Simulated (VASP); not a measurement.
# AlC3H9: relaxation of the atoms with PBE+D3(BJ)

The system is AlC3H9, in a box.

```
CELL_PARAMETERS angstrom
15.28199 0.00000 0.00000
0.00000 15.78199 0.00000
0.00000 0.00000 16.28199
ATOMIC_POSITIONS crystal
Al 0.50058 0.50309 0.50018
C 0.55011 0.41760 0.57761
C 0.39435 0.56906 0.53154
C 0.55601 0.52278 0.39087
H 0.60390 0.38139 0.55033
H 0.57594 0.44651 0.63376
H 0.50112 0.37143 0.59779
H 0.38639 0.62621 0.49409
H 0.33390 0.53252 0.52434
H 0.39575 0.58958 0.59578
H 0.51388 0.50268 0.34006
H 0.61785 0.48848 0.38378
H 0.57024 0.58984 0.37988
```

```yaml
Program: VASP 6.6.1
Task: relaxation of the atoms
Functional: PBE
Dispersion: D3(BJ)
Potentials_or_basis: VASP PAW PBE potentials, release 64 (Al, C, H)
Cutoff: 400 eV
k_mesh: 1 × 1 × 1
Occupations: gaussian, width 0.01 eV
Spin: no spin polarisation
Atoms_held_fixed_from_0: "[0]"
Further_INCAR_settings: ALGO = Fast; EDIFF = 1e-06; ISYM = 0; IBRION = 2; EDIFFG = -0.03; NSW = 120
```

The energy gained by relaxing is 2.5 meV/atom. The ionic steps are 17. The gap between the frontier levels is 5.06 eV and the dispersion energy per atom is -0.016 eV.

Step by step:
```
step  energy change (eV)  largest force (eV/Å)  pressure (GPa)
   1              0.0000                0.4876           -0.04
   2              0.0069                0.5942           -0.10
   3             -0.0136                0.1498           -0.07
   4             -0.0177                0.1124           -0.07
   5             -0.0198                0.3076           -0.07
   6             -0.0211                0.2845           -0.07
   7             -0.0245                0.2147           -0.06
   8             -0.0290                0.1249           -0.06
   9             -0.0285                0.2382           -0.04
  10             -0.0304                0.0818           -0.05
  11             -0.0308                0.0664           -0.05
  12             -0.0317                0.0584           -0.04
  13             -0.0317                0.1458           -0.03
  14             -0.0320                0.0914           -0.04
  15             -0.0324                0.0559           -0.04
  16             -0.0324                0.0561           -0.04
  17             -0.0325                0.0533           -0.04
```

Final structure:
```yaml
crystal:
  lattice:
    - [15.28199, 0.00000, 0.00000]
    - [0.00000, 15.78199, 0.00000]
    - [0.00000, 0.00000, 16.28199]
  atoms:
    - { symbol: Al, position: [0.50058, 0.50309, 0.50018] }
    - { symbol: C, position: [0.54948, 0.41860, 0.57602] }
    - { symbol: C, position: [0.39633, 0.56864, 0.53107] }
    - { symbol: C, position: [0.55578, 0.52223, 0.39276] }
    - { symbol: H, position: [0.60375, 0.38233, 0.54882] }
    - { symbol: H, position: [0.57464, 0.44894, 0.63234] }
    - { symbol: H, position: [0.49939, 0.37301, 0.59660] }
    - { symbol: H, position: [0.38783, 0.62581, 0.49314] }
    - { symbol: H, position: [0.33641, 0.53034, 0.52358] }
    - { symbol: H, position: [0.39771, 0.58830, 0.59599] }
    - { symbol: H, position: [0.51205, 0.50222, 0.34241] }
    - { symbol: H, position: [0.61782, 0.48767, 0.38526] }
    - { symbol: H, position: [0.56888, 0.59007, 0.38213] }
```

Levels at points of the mesh, in eV from the valence-band top:
```tsv
k point	band 10	band 11	band 12	band 13	band 14	band 15
(0.00, 0.00, 0.00)	-2.64	-0.03	0.00	5.06	5.33	6.22
```

Run time: 18 min on 1 thread of Intel(R) Xeon(R) 6975P-C (Granite Rapids) (shared host), peak memory 1.8 GiB.

Caveat: the cutoff is under 1.25 times the usual one of these potentials, so pressure, stress and relaxed cells hold a basis-set (Pulay) error.
